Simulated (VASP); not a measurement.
Input of a VASP 6.6.1 run:

INCAR

```
ALGO = Fast
EDIFF = 1E-7
ENCUT = 520
GGA = PE
GGA_COMPAT = F
ISIF = 2
ISMEAR = 0
KPAR = 8
LASPH = T
LCHARG = F
LMAXMIX = 4
LORBIT = 11
LREAL = F
LSORBIT = T
LWAVE = F
MAGMOM = 0 0 0 0 0 0 0 0 0 0 0 0 0 0 0 0 0 0 0 0 0 0 0 0 0 0 0 0 0 0 0 0 0 0 0 0
NELM = 100
PREC = Accurate
SIGMA = 0.1
```

KPOINTS

```
k-points
0
Gamma
  4 4 4
```

Contents of POSCAR:

```
TaPbO4
1.0
    5.2025800000      0.0000000000      0.0000000000
    0.0000000000      6.0186300000      0.0000000000
   -0.2378200000      0.0000000000      5.3872900000
Ta Pb O
2 2 8
Direct
    0.0000000000      0.1764440000      0.0000000000
    0.0000000000      0.8279860000      0.5000000000
    0.5000000000      0.2889930000      0.5000000000
    0.5000000000      0.6829180000      0.0000000000
    0.7481900000      0.3831690000      0.8860850000
    0.2518100000      0.3831690000      0.1139150000
    0.8309300000      0.0851950000      0.2995660000
    0.1690700000      0.0851950000      0.7004340000
    0.2508170000      0.6334150000      0.6515860000
    0.7491830000      0.6334150000      0.3484140000
    0.2239010000      0.8956020000      0.1962270000
    0.7760990000      0.8956020000      0.8037730000
```

The input KPOINTS_OPT:

```
path GYHCEM1AXH1,MDZ,YD
20
line-mode
reciprocal
 0.0000000000  0.0000000000  0.0000000000  G
 0.0000000000  0.0000000000  0.5000000000  Y

 0.0000000000  0.0000000000  0.5000000000  Y
-0.4796588300  0.0000000000  0.5219261334  H

-0.4796588300  0.0000000000  0.5219261334  H
-0.5000000000  0.0000000000  0.5000000000  C

-0.5000000000  0.0000000000  0.5000000000  C
-0.5000000000  0.5000000000  0.5000000000  E

-0.5000000000  0.5000000000  0.5000000000  E
-0.5203411700  0.5000000000  0.4780738666  M1

-0.5203411700  0.5000000000  0.4780738666  M1
-0.5000000000  0.5000000000  0.0000000000  A

-0.5000000000  0.5000000000  0.0000000000  A
-0.5000000000  0.0000000000  0.0000000000  X

-0.5000000000  0.0000000000  0.0000000000  X
-0.5203411700  0.0000000000  0.4780738666  H1

-0.4796588300  0.5000000000  0.5219261334  M
 0.0000000000  0.5000000000  0.5000000000  D

 0.0000000000  0.5000000000  0.5000000000  D
 0.0000000000  0.5000000000  0.0000000000  Z

 0.0000000000  0.0000000000  0.5000000000  Y
 0.0000000000  0.5000000000  0.5000000000  D
```

Potentials or basis: VASP PAW PBE potentials, release 64 (Ta_pv, Pb_d, O).

The run is started by

```sh
$ cat potpaw_PBE.64/Ta_pv/POTCAR potpaw_PBE.64/Pb_d/POTCAR potpaw_PBE.64/O/POTCAR > POTCAR
$ mpirun -np 8 vasp_ncl > vasp.out
```

Question: What does it give for the largest force?

Answer: 0.041 eV/Å.

Question: What does it give for the pressure?

Answer: 0.0 GPa.

Stress tensor (GPa, compression positive):
```
-0.07  0.00  0.03
 0.00  0.06  0.00
 0.03  0.00 -0.02
```

The PBE band structure with spin-orbit coupling behind this (12 atoms in its input) needed 15 min of wall time on 8 MPI ranks of AMD EPYC 9R45 (Zen 5). The host was shared, so the time is rough.
